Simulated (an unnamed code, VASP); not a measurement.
# WSe2 (2H-WSe2 bilayer, 2H (AA')) in two plane-wave programs, part 2 of 2

Aim: how closely do two programs agree when they are given the same cell, functional and k mesh? Of the first pair: The structure shown is the start of the unnamed-code relaxation below; VASP solves that cell, so the two are compared at the walk's first step.

VASP 6.6.1 and the unnamed code.

So far: Starting point; the unnamed code: relaxation, PBE with D3(BJ).

## 3. VASP: single point, PBE with D3(BJ), start cell, pair 1

Level of this step: PBE with D3(BJ), no spin polarisation; plane waves and PAW (Se, W) (VASP).

The same cell, functional, mesh and smearing now go to VASP, with its own data sets.

Lines of VASP's logs that name or quote its potential files are left out.

INCAR

```
SYSTEM = WSe2
PREC = Accurate
ENCUT = 520
EDIFF = 1E-06
NELM = 120
ISMEAR = -1
SIGMA = 0.05
LREAL = .FALSE.
ALGO = Normal
GGA = PE
IVDW = 12
NBANDS = 24
LASPH = .TRUE.
LORBIT = 11
LWAVE = .FALSE.
LCHARG = .FALSE.
ISIF = 2
LDIPOL = .TRUE.
IDIPOL = 3
DIPOL = 0.5 0.5 0.5
LVHAR = .TRUE.
GGA_COMPAT = .FALSE.
EFERMI = MIDGAP
NELMDL = -8
KPAR = 2
```

POSCAR

```
WSe2
1.0
    3.3200000000      0.0000000000      0.0000000000
   -1.6600000000      2.8752040000      0.0000000000
    0.0000000000      0.0000000000     52.1806960000
Se W
4 2
Direct
    0.3333334493      0.6666667246      0.3986148441
    0.3333334493      0.6666667246      0.4702955284
    0.0000001159      0.0000000580      0.5297044716
    0.0000001159      0.0000000580      0.6013851559
    0.0000001159      0.0000000580      0.4344551863
    0.3333334493      0.6666667246      0.5655448137
```

KPOINTS

```
Automatic mesh
0
Gamma
12 12 1
0 0 0
```

The projector-augmented-wave data sets are Se and W (PBE family, release 64).

Started as:

```console
mpirun -np 2 vasp_std
```

Numbers of over 12 decimals in the logs are rounded to 6 here.

Log:

```text
[banner, memory and clock lines left out]
running    2 mpi-ranks, on    1 nodes
 distrk:  each k-point on    1 cores,    2 groups
 distr:  one band on    1 cores,    1 groups

 POSCAR found type information on POSCAR SeW
 POSCAR found :  2 types and       6 ions
 LDA part: xc-table for (Slater+PW92), standard interpolation
|                                                                             |
|           W    W    AA    RRRRR   N    N  II  N    N   GGGG   !!!           |
|           W    W   A  A   R    R  NN   N  II  NN   N  G    G  !!!           |
|           W    W  A    A  R    R  N N  N  II  N N  N  G       !!!           |
|           W WW W  AAAAAA  RRRRR   N  N N  II  N  N N  G  GGG   !            |
|           WW  WW  A    A  R   R   N   NN  II  N   NN  G    G                |
|           W    W  A    A  R    R  N    N  II  N    N   GGGG   !!!           |
|                                                                             |
|     One of the lattice vectors is very long (>50 A), but AMIN is rather     |
|     large. This can spoil convergence since charge sloshing might occur     |
|     along the long lattice vector. If problems with convergence are         |
|     observed, try to decrease AMIN to a smaller value (e.g. 0.01).          |
|     Note: This warning only applies if the self-consistency cycle is        |
|     used.                                                                   |
|                                                                             |

 POSCAR, INCAR and KPOINTS ok, starting setup
 FFT: planning ... GRIDC
 FFT: planning ... GRID_SOFT
 FFT: planning ... GRID
 WAVECAR not read
 entering main loop
       N       E                     dE             d eps       ncg     rms          rms(c)
DAV:   1     0.274364065833E+03    0.27436E+03   -0.11353E+04   936   0.107E+03
DAV:   2    -0.314999768430E+01   -0.27751E+03   -0.26634E+03  1512   0.193E+02
DAV:   3    -0.437321403353E+02   -0.40582E+02   -0.40344E+02  1176   0.857E+01
DAV:   4    -0.448721398699E+02   -0.11400E+01   -0.11300E+01  1232   0.179E+01
DAV:   5    -0.449103044527E+02   -0.38165E-01   -0.38122E-01  1360   0.278E+00
DAV:   6    -0.449111159176E+02   -0.81146E-03   -0.81007E-03  1280   0.389E-01
DAV:   7    -0.449111504703E+02   -0.34553E-04   -0.34540E-04  1416   0.659E-02
DAV:   8    -0.449111510544E+02   -0.58419E-06   -0.58346E-06  1152   0.761E-03    0.238E+01
DAV:   9    -0.431915382635E+02    0.17196E+01   -0.16189E+01  1288   0.174E+01    0.829E+00
DAV:  10    -0.429639066680E+02    0.22763E+00   -0.14865E+01  1288   0.174E+01    0.818E+00
DAV:  11    -0.422283433294E+02    0.73556E+00   -0.24265E+00  1272   0.796E+00    0.805E-01
DAV:  12    -0.422326266088E+02   -0.42833E-02   -0.19412E-01  1184   0.218E+00    0.370E-01
DAV:  13    -0.422299716920E+02    0.26549E-02   -0.10505E-02  1248   0.574E-01    0.283E-01
DAV:  14    -0.422287654135E+02    0.12063E-02   -0.25757E-03  1280   0.217E-01    0.106E-01
[...]
DAV:  19    -0.422287038617E+02   -0.17822E-03   -0.21424E-05  1080   0.176E-02    0.392E-03
DAV:  20    -0.422287800446E+02   -0.76183E-04   -0.28737E-06  1064   0.625E-03    0.272E-03
DAV:  21    -0.422288327834E+02   -0.52739E-04   -0.29607E-06   896   0.531E-03    0.172E-03
DAV:  22    -0.422288661599E+02   -0.33377E-04   -0.75584E-07   808   0.326E-03    0.169E-03
DAV:  23    -0.422288805613E+02   -0.14401E-04   -0.52187E-07   800   0.194E-03    0.575E-04
DAV:  24    -0.422288884181E+02   -0.78568E-05   -0.13055E-07   696   0.110E-03    0.293E-04
DAV:  25    -0.422288940503E+02   -0.56322E-05   -0.22154E-07   752   0.101E-03    0.409E-04
DAV:  26    -0.422288950323E+02   -0.98204E-06   -0.23398E-08   560   0.507E-04
   1 F= -.44462761E+02 E0= -.44462753E+02  d E =-.143937E-04
```

From OUTCAR (step 3):

```text
ion  position               nearest neighbor table
   1  0.333  0.667  0.399-   5 2.68   5 2.68   5 2.68
   2  0.333  0.667  0.470-   5 2.68   5 2.68   5 2.68
   3  0.000  0.000  0.530-   6 2.68   6 2.68   6 2.68
   4  0.000  0.000  0.601-   6 2.68   6 2.68   6 2.68
   5  0.000  0.000  0.434-   2 2.68   1 2.68   2 2.68   2 2.68   1 2.68   1 2.68
   6  0.333  0.667  0.566-   3 2.68   4 2.68   3 2.68   3 2.68   4 2.68   4 2.68

  LATTYP: Found a hexagonal cell.
 ALAT       =     3.3200000000
 C/A-ratio  =    15.7170771084

 Subroutine GETGRP returns: Found 12 space group operations
 (whereof  6 operations were pure point group operations)

The static configuration has the point symmetry C_3v.
 The point group associated with its full space group is D_3d.

 Found     19 irreducible k-points:

   k-points           NKPTS =     19   k-points in BZ     NKDIM =     19   number of bands    NBANDS=     24

   dimension x,y,z NGX =    28 NGY =   28 NGZ =  392
   dimension x,y,z NGXF=    56 NGYF=   56 NGZF=  784

   ENCUT  =  520.0 eV  38.22 Ry    6.18 a.u.   6.17  6.17 97.02*2*pi/ulx,y,z

   NELECT =      36.0000    total number of electrons

 k-points in reciprocal lattice and weights: Automatic mesh
   0.00000000  0.00000000  0.00000000       0.007
   0.08333333 -0.00000000  0.00000000       0.042
   0.16666667 -0.00000000  0.00000000       0.042
   0.25000000 -0.00000000  0.00000000       0.042
   0.33333333 -0.00000000  0.00000000       0.042
   0.41666667 -0.00000000  0.00000000       0.042
   0.50000000 -0.00000000  0.00000000       0.021
   0.08333333  0.08333333  0.00000000       0.042
   0.16666667  0.08333333  0.00000000       0.083
[...]
0.33333333  0.25000000  0.00000000       0.083
   0.33333333  0.33333333  0.00000000       0.014

 dipolmoment           0.000000      0.000000     -0.000000 electrons x Angstroem

 average (electrostatic) potential at core
       1 -60.7554       2 -60.7768       3 -60.7768       4 -60.7554       5 -48.6014
       6 -48.6014

 E-fermi :  -2.0403

 k-point     1 :       0.0000    0.0000    0.0000
  band No.  band energies     occupation
    ...
     14      -3.1073      2.00000
     15      -3.1073      2.00000
     16      -3.0767      2.00000
     17      -3.0767      2.00000
     18      -2.9135      2.00000
     19       0.0084      0.00000
     20       0.0084      0.00000
     21       0.1164      0.00000
     22       0.1164      0.00000
     23       0.1922      0.00000
    ...

 k-point     2 :       0.0833   -0.0000    0.0000
  band No.  band energies     occupation
    ...
     14      -3.2752      2.00000
     15      -3.2749      2.00000
     16      -3.2400      2.00000
     17      -3.2330      2.00000
     18      -2.9471      2.00000
     19      -0.3911      0.00000
     20      -0.3150      0.00000
     21      -0.1029      0.00000
     22      -0.0533      0.00000
     23      -0.0375      0.00000
    ...

 k-point     3 :       0.1667   -0.0000    0.0000
  band No.  band energies     occupation
    ...
     14      -3.6716      2.00000
     15      -3.6531      2.00000
     16      -3.6208      2.00000
     17      -3.4224      2.00000
     18      -3.1750      2.00000
     19      -1.0793      0.00000
     20      -0.8177      0.00000
     21      -0.3463      0.00000
     22      -0.3429      0.00000
     23      -0.2126      0.00000
    ...

 Edisp (eV)   -2.23387

  Total      -8.46364    -8.46363   -20.42367     0.00000    -0.00000     0.00000
  in kB     -27.22394   -27.22393   -65.69432     0.00000    -0.00000     0.00000
  external pressure =      -40.05 kB  Pullay stress =        0.00 kB

  energy-cutoff  :      520.00
  volume of cell :      498.10
      direct lattice vectors                 reciprocal lattice vectors
     3.320000000  0.000000000  0.000000000     0.301204819  0.173900704  0.000000000
    -1.660000000  2.875204000  0.000000000     0.000000000  0.347801408  0.000000000
     0.000000000  0.000000000 52.180696000     0.000000000  0.000000000  0.019164175

 POSITION                                       TOTAL-FORCE (eV/Angst)
 -----------------------------------------------------------------------------------
      0.00000      1.91680     20.80000        -0.000000      0.000000      2.698814
      0.00000      1.91680     24.54035        -0.000000      0.000000     -2.626585
      0.00000      0.00000     27.64035         0.000000      0.000000      2.626585
      0.00000      0.00000     31.38070         0.000000     -0.000000     -2.698814
      0.00000      0.00000     22.67017         0.000000      0.000000     -0.001895
      0.00000      1.91680     29.51052         0.000000      0.000000      0.001895
 -----------------------------------------------------------------------------------
    total drift:                               -0.000419     -0.000242     -0.000007

  FREE ENERGIE OF THE ION-ELECTRON SYSTEM (eV)
  ---------------------------------------------------
  free  energy   TOTEN  =       -44.4627605302 eV

  energy  without entropy=      -44.4627461365  energy(sigma->0) =      -44.46275333

 vacuum level on the upper side and lower side of the slab         2.434         2.434

 total charge
# of ion       s       p       d       tot
------------------------------------------
    1        1.480   2.259   0.047   3.786
    2        1.482   2.255   0.049   3.786
    3        1.482   2.255   0.049   3.786
    4        1.480   2.259   0.047   3.786
    5        0.480   0.495   3.905   4.879
    6        0.480   0.495   3.905   4.879
--------------------------------------------------
tot          6.883  10.017   8.002  24.902

[... 3 further parts left out ...]
```

## 4. Comparison

Known differences besides the potentials themselves: the unnamed code cuts the interaction across the vacuum, VASP repeats the sheet with a dipole correction (LDIPOL); the data sets hold 92 valence electrons in the unnamed code (on its default PAW (the set named soft_2) files) and 36 in VASP; the cutoff is 420 eV in the unnamed code and 520 eV in VASP. Total energies have different zeros and are not compared.

Forces (eV/Å; atoms numbered as in POSCAR):

```
atom       unnamed x, y, z          VASP x, y, z
 Se1   0.000, 0.000, 2.630   0.000, 0.000, 2.699
 Se2  0.000, 0.000, -2.560  0.000, 0.000, -2.627
 Se3   0.000, 0.000, 2.560   0.000, 0.000, 2.627
 Se4  0.000, 0.000, -2.630  0.000, 0.000, -2.699
  W5  0.000, 0.000, -0.001  0.000, 0.000, -0.002
  W6   0.000, 0.000, 0.001   0.000, 0.000, 0.002
```

The forces differ by 32 meV/Å r.m.s., which is 2.5 % of the r.m.s. force of 1.255 eV/Å (both taken over all components). Where the cell holds vacuum, a pressure given here is an average over it and none of the material.

## 5. The unnamed code: relaxation, PBE with D3(BJ)

This run makes the geometry at which the two programs are then compared.

The structure compared here is the end of the unnamed-code relaxation.

This is the run of step 2 again, met here at its other cell.

## 6. VASP: single point, PBE with D3(BJ), relaxed cell, pair 2

The same cell, functional, mesh and smearing now go to VASP, with its own data sets.

INCAR is that of step 3.

POSCAR

```
WSe2
1.0
    3.2822667302      0.0000000000      0.0000000000
   -1.6411333651      2.8425263704      0.0000000000
    0.0000000000      0.0000000000     52.1806958670
Se W
4 2
Direct
    0.3333333333      0.6666666666      0.4063636642
    0.3333333333      0.6666666666      0.4709365789
    0.9999999999      1.0000000000      0.5290634211
    0.9999999999      1.0000000000      0.5936363358
    0.9999999999      1.0000000000      0.4386569502
    0.3333333333      0.6666666666      0.5613430498
```

KPOINTS is that of step 3.

Started as:

```console
mpirun -np 2 vasp_std
```

Log:

```text
[banner, memory and clock lines left out]
running    2 mpi-ranks, on    1 nodes
[...]
LDA part: xc-table for (Slater+PW92), standard interpolation
 [... a notice as in an earlier step ...]

 POSCAR, INCAR and KPOINTS ok, starting setup
[...]
entering main loop
       N       E                     dE             d eps       ncg     rms          rms(c)
DAV:   1     0.293396662260E+03    0.29340E+03   -0.11603E+04   928   0.108E+03
DAV:   2    -0.206345284968E+01   -0.29546E+03   -0.28424E+03  1448   0.195E+02
DAV:   3    -0.441749545283E+02   -0.42112E+02   -0.41907E+02  1200   0.895E+01
DAV:   4    -0.452875922147E+02   -0.11126E+01   -0.11039E+01  1232   0.181E+01
[...]
DAV:  24    -0.432730097702E+02   -0.76628E-05   -0.23833E-07   728   0.119E-03    0.589E-04
DAV:  25    -0.432730122757E+02   -0.25056E-05   -0.67409E-08   672   0.761E-04    0.631E-04
DAV:  26    -0.432730129191E+02   -0.64330E-06   -0.14913E-08   536   0.347E-04
   1 F= -.45692986E+02 E0= -.45692986E+02  d E =-.207500E-06
```

Hardware: 2 MPI ranks of AMD EPYC 9R45 (Zen 5), shared host.

OUTCAR, selected parts (step 6):

```text
 Edisp (eV)   -2.41997

  Total      -0.33119    -0.33119    -0.32731     0.00000     0.00000     0.00000
  in kB      -1.08994    -1.08994    -1.07715     0.00000     0.00000     0.00000
  external pressure =       -1.09 kB  Pullay stress =        0.00 kB

 POSITION                                       TOTAL-FORCE (eV/Angst)
 -----------------------------------------------------------------------------------
     -0.00000      1.89502     21.20434        -0.000000     -0.000000      0.045691
     -0.00000      1.89502     24.57380        -0.000000      0.000000     -0.043876
      3.28227      0.00000     27.60690         0.000000     -0.000000      0.043876
      3.28227      0.00000     30.97636         0.000000     -0.000000     -0.045691
      3.28227      0.00000     22.88942         0.000000      0.000000     -0.001207
     -0.00000      1.89502     29.29127         0.000000     -0.000000      0.001207
 -----------------------------------------------------------------------------------
    total drift:                                0.000000      0.000000     -0.000000

  FREE ENERGIE OF THE ION-ELECTRON SYSTEM (eV)
  ---------------------------------------------------
  free  energy   TOTEN  =       -45.6929860703 eV

  energy  without entropy=      -45.6929858628  energy(sigma->0) =      -45.69298597

[... 1 part as in an earlier step ...]

[... 2 further parts left out ...]
[key lines of the parts left out:]
E-fermi :  -1.8079
```

## 7. Side by side

What differs besides the data sets and the points named for the pairs above, as far as they apply: the data sets hold 92 valence electrons in the unnamed code (on its default PAW (the set named soft_2) files) and 36 in VASP. Total energies have different zeros and are not compared.

Compared:

```
              quantity  unnamed  VASP  difference
gap on the k mesh (eV)   1.284  1.283      +0.001
```

Forces (eV/Å; atoms numbered as in POSCAR):

```
atom       unnamed x, y, z          VASP x, y, z
 Se1   0.000, 0.000, 0.001   0.000, 0.000, 0.046
 Se2  0.000, 0.000, -0.001  0.000, 0.000, -0.044
 Se3   0.000, 0.000, 0.001   0.000, 0.000, 0.044
 Se4  0.000, 0.000, -0.001  0.000, 0.000, -0.046
  W5  0.000, 0.000, -0.001  0.000, 0.000, -0.001
  W6   0.000, 0.000, 0.001   0.000, 0.000, 0.001
```

The forces differ by 21 meV/Å r.m.s., where the r.m.s. force is 0.001 eV/Å in the unnamed code and 0.021 eV/Å in VASP: the atoms lie near their places of rest in the unnamed code, so a percentage would say little (all taken over all components). A gap on the mesh is an upper bound, since the band edges may lie between its points; neither run holds spin-orbit coupling, which can move the band edges of a compound of W. Where the cell holds vacuum, a pressure given here is an average over it and none of the material.

## 8. Other set-ups

Further runs change the set-up of one program: the unnamed code's method, potentials or start, or VASP's data sets, cutoff or form of LDA. The table gives the unnamed code less VASP for each quantity, since a change that brings one quantity closer may part another.

```
                                                          run  r.m.s. force difference (meV/Å)  gap on the k mesh (eV)
                                                     as above                               21                  0.0013
VASP with the data sets Se_sv_GW and W and a cutoff of 620 eV                               39                 -0.0035
```

## 9. What came out

```json
{
  "r.m.s. force difference (single point, PBE with D3(BJ), start cell, pair 1)": "2.5 % of the r.m.s. force",
  "r.m.s. force difference (single point, PBE with D3(BJ), relaxed cell, pair 2)": "21 meV/Å"
}
```

In words: The r.m.s. force difference is 21 meV/Å (single point, PBE with D3(BJ), relaxed cell, pair 2), beyond the 12 meV/Å picked in this series as the mark of a large difference. The data sets hold unlike numbers of valence electrons (92 in the unnamed code and 36 in VASP), so part of the differences may come from the potentials. Single point, PBE with D3(BJ), relaxed cell, pair 2, VASP with the data sets Se_sv_GW and W and a cutoff of 620 eV: r.m.s. force difference goes from 21 to 39 meV/Å; the difference in gap on the k mesh goes from 0.0013 to -0.0035 eV. How closely two codes agree says nothing of how well the functional describes the real material.

[Lines on the potential files, build, host, timing and source positions are cut from VASP's logs without a mark.]

[Logs are printed without paths, hosts, clocks, repeated set-up lines and the standing remarks that a program may print on its own settings, such as how far it seeks lower states.]

[Hosts, paths, dates, database ids (printed as entryN), source tags and the programs' standing remarks are cut or masked in the printed files.]

[VASP runs that did not converge can be left out without a line of their own.]
